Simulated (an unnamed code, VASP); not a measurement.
One calculation of InS3F4, two programs

```xyz
8
Lattice="5.0598 0.0000 0.0000 0.0000 5.0598 0.0000 0.0000 0.0000 5.0598" Properties=species:S:1:pos:R:3 pbc="T T T"
In    0.0000    0.0000    0.0000
S     0.0000    2.5299    2.5299
S     2.5299    0.0000    2.5299
S     2.5299    2.5299    0.0000
F     2.5299    2.5299    2.5299
F     2.5299    0.0000    0.0000
F     0.0000    0.0000    2.5299
F     0.0000    2.5299    0.0000
```

Change from the starting cell: species swapped into the Mg3NiO4 type (Pm-3m, No. 221).

Alike in both runs: functional PBE; k mesh 4 × 4 × 4; occupations gaussian, width 0.1 eV; no spin polarisation.

The unnamed code relaxed the structure, and its values are those at the end. VASP's run is a single point on that final structure, the one shown.

|  | VASP | unnamed code |
| --- | --- | --- |
| version | VASP 6.6.1 | unnamed code |
| potentials or method | VASP PAW PBE potentials, release 64 (In_d, S, F) | scalar-relativistic, plane waves, PAW |
| plane-wave cutoff (eV) | 520 | 420 |
| valence electrons in the cell | 59 | 59 |

```tsv
	VASP	unnamed code	unnamed code less VASP
gap on the k mesh at the Fermi level (eV)	none	none	-
pressure (GPa)	-0.1	0.1	+0.23
```

A gap of «none» marks a metal or a gap that the smearing closes.

Caveats: an odd number of electrons without spin polarisation forces a metal; a magnetic or distorted state may lie lower.

Cost of the runs:

|  | unnamed code | VASP |
| --- | --- | --- |
| wall time | 11 s | not given |
| run on | 1 thread | 1 core |
| processor | Intel Xeon 6975P-C (Granite Rapids) | Intel Xeon Platinum 8488C (Sapphire Rapids) |
| launch command | `dft run input.yaml --threads 1 --pin off --max-ram 2048MiB --backend cpu --events-out ev --progress --plain --runs-dir out` | `mpirun -np 1 vasp_std > vasp.out` |

Each time is that of a single run on a host shared with other jobs, which can slow it. The unnamed code's time covers its whole relaxation, of 6 steps. The unnamed code was a development build. These times show the scale of the cost.
